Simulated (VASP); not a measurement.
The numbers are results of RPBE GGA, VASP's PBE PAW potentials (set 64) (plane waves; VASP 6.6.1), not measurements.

VASP input:

**KPOINTS**
```
Regular mesh
0
gamma
  1 1 1
0 0 0
```

INCAR:
```
EDIFF = 1E-6   ! SCF stop (eV)
ISMEAR = 0
LORBIT = 10
ISPIN = 2
ALGO = All
SIGMA = 0.01
LREAL = .FALSE.
ENCUT = 520
GGA = RP   ! RPBE
SYSTEM = N atom
LCHARG = .FALSE.
ISYM = 0
NELM = 200
MAGMOM = 3
LWAVE = .FALSE.
NUPDOWN = 3
LASPH = .TRUE.
PREC = Normal
```

**POSCAR**
```
N atom
1
   12.0000000000     0.0000000000     0.0000000000
    0.0000000000    12.5000000000     0.0000000000
    0.0000000000     0.0000000000    13.0000000000
N
1
Direct
  0.0000000000   0.0000000000   0.0000000000
```

POTCAR, in this order: N (PBE.64 set). Program: vasp_gam. Read from the step before: WAVECAR.

The run wrote:

File OUTCAR:
```
 ion  position               nearest neighbor table
   1  0.000  0.000  0.000-
 Subroutine IBZKPT returns following result:
 Found      1 irreducible k-points:

 Following reciprocal coordinates:
            Coordinates               Weight
  0.000000  0.000000  0.000000      1.000000
   k-points           NKPTS =      1   k-points in BZ     NKDIM =      1   number of bands    NBANDS=      8
   number of dos      NEDOS =    301   number of ions     NIONS =      1
   total plane-waves  NPLWV = 392000
   dimension x,y,z NGX =    70 NGY =   70 NGZ =   80
   dimension x,y,z NGXF=   140 NGYF=  140 NGZF=  160
   ions per type =               1
   PREC   = normal    normal or accurate (medium, high low for compatibility)
   ISTART =      1    job   : 0-new  1-cont  2-samecut
   ICHARG =      0    charge: 1-file 2-atom 10-const
   ISPIN  =      2    spin polarized calculation?
   LNONCOLLINEAR =      F non collinear calculations
   LSORBIT =      F    spin-orbit coupling
   INIWAV =      1    electr: 0-lowe 1-rand  2-diag
   ENCUT  =  520.0 eV  38.22 Ry    6.18 a.u.  22.31 23.24 24.17*2*pi/ulx,y,z
   NELM   =    200;   NELMIN=  2; NELMDL=  0     # of ELM steps
   EDIFF  = 0.1E-05   stopping-criterion for ELM
   LREAL  =      F    real-space projection
   NLSPLINE    = F    spline interpolate recip. space projectors
   LMAXMIX     =    2 max onsite mixed and CHGCAR
   VOSKOWN=      0    Vosko Wilk Nusair interpolation
   EDIFFG = 0.1E-04   stopping-criterion for IOM
   NSW    =      0    number of steps for IOM
   NBLOCK =      1;   KBLOCK =      1    inner block; outer block
   IBRION =     -1    ionic relax: 0-MD 1-quasi-New 2-CG
   NFREE  =      0    steps in history (QN), initial steepest desc. (CG)
   ISIF   =      2    stress and relaxation
   ISYM   =      0    0-nonsym 1-usesym 2-fastsym
   TEIN   =    0.0    initial temperature
   TEBEG  =    0.0;   TEEND  =   0.0 temperature during run
   SMASS  =  -3.00    Nose mass-parameter (am)
   PSTRESS=    0.0 pullay stress
   NELECT =       5.0000    total number of electrons
   EFERMI =   0.00;   METHOD = LEGACY
   ISMEAR =     0;   SIGMA  =   0.01  broadening in eV -4-tet -1-fermi 0-gaus
   IALGO  =     58    algorithm
   LDIAG  =      T    sub-space diagonalisation (order eigenvalues)
   IMIX   =      4    mixing-type and parameters
     AMIX     =   0.40;   BMIX     =  1.00
     AMIX_MAG =   1.60;   BMIX_MAG =  1.00
     AMIN     =   0.10
   GGA     = RP    functional components
   VOSKOWN =     0    Vosko Wilk Nusair interpolation
   LHFCALC =     F    Hartree Fock is set to
   LHFONE  =     F    Hartree Fock one center treatment
   AEXX    =    0.0000 exact exchange contribution
   IVDW    =     0    specifies the selected vdW correction
   LEPSILON=     F    determine dielectric tensor
   LRPA    =     F    only Hartree local field effects (RPA)
  energy-cutoff  :      520.00
  volume of cell :     1950.00
      direct lattice vectors                 reciprocal lattice vectors
    12.000000000  0.000000000  0.000000000     0.083333333  0.000000000  0.000000000
     0.000000000 12.500000000  0.000000000     0.000000000  0.080000000  0.000000000
     0.000000000  0.000000000 13.000000000     0.000000000  0.000000000  0.076923077
 k-point     1 :   0.0000 0.0000 0.0000  plane waves:   26244
 maximum number of plane-waves:     26244
```

OSZICAR:
```
       N       E                     dE             d eps       ncg     rms           ort
SDA:   1    -0.316909324804E+01   -0.31691E+01    0.00000E+00     8   0.518E-02   0.000E+00
CGA:   2    -0.317076031396E+01   -0.16671E-02   -0.16695E-02     8   0.113E-02  -0.210E-04
CGA:   3    -0.317103039907E+01   -0.27009E-03   -0.26997E-03     8   0.170E-03   0.435E-05
CGA:   4    -0.317107330933E+01   -0.42910E-04   -0.42914E-04     8   0.317E-04  -0.586E-07
CGA:   5    -0.317108254224E+01   -0.92329E-05   -0.92179E-05     8   0.717E-05   0.193E-06
CGA:   6    -0.317108501798E+01   -0.24757E-05   -0.25254E-05     8   0.188E-05  -0.397E-06
CGA:   7    -0.317108562140E+01   -0.60342E-06   -0.63351E-06     8   0.540E-06  -0.253E-06
   1 F= -.31710856E+01 E0= -.31710856E+01  d E =-.390966E-21  mag=     3.0000
```

### OUTCAR
```
------------------------ aborting loop because EDIFF is reached ----------------------------------------
  FORCE on cell =-STRESS in cart. coord.  units (eV):
  Direction    XX          YY          ZZ          XY          YZ          ZX
  --------------------------------------------------------------------------------------
  Total       -0.0206970     -0.0189137     -0.0212601     -0.0000001     -0.0000000      0.0000000
  in kB       -0.0170053     -0.0155400     -0.0174679     -0.0000001     -0.0000000      0.0000000
  external PRESSURE =      -0.0166711 kB  Pullay stress =       0.0000000 kB
  volume of cell :     1950.00
      direct lattice vectors                 reciprocal lattice vectors
    12.000000000  0.000000000  0.000000000     0.083333333  0.000000000  0.000000000
     0.000000000 12.500000000  0.000000000     0.000000000  0.080000000  0.000000000
     0.000000000  0.000000000 13.000000000     0.000000000  0.000000000  0.076923077
 POSITION                                       TOTAL-FORCE (eV/Angst)
 -----------------------------------------------------------------------------------
      0.00000      0.00000      0.00000         0.000000     -0.000000     -0.000000
 -----------------------------------------------------------------------------------
    total drift:                                0.000000     -0.000000     -0.000000
  FREE ENERGIE OF THE ION-ELECTRON SYSTEM (eV)
  ---------------------------------------------------
  free  energy   TOTEN  =        -3.1710856214 eV

  energy  without entropy=       -3.1710856214  energy(sigma->0) =       -3.17108562

 total charge

# of ion       s       p       d       tot
------------------------------------------
    1        1.370   1.908   0.000   3.278

 magnetization (x)

# of ion       s       p       d       tot
------------------------------------------
    1        0.038   1.908   0.000   1.946
```
(Selected blocks of OUTCAR.)

The three 2p electrons have parallel spins, which is nitrogen's quartet ground state.

The cell is a free atom in a box.
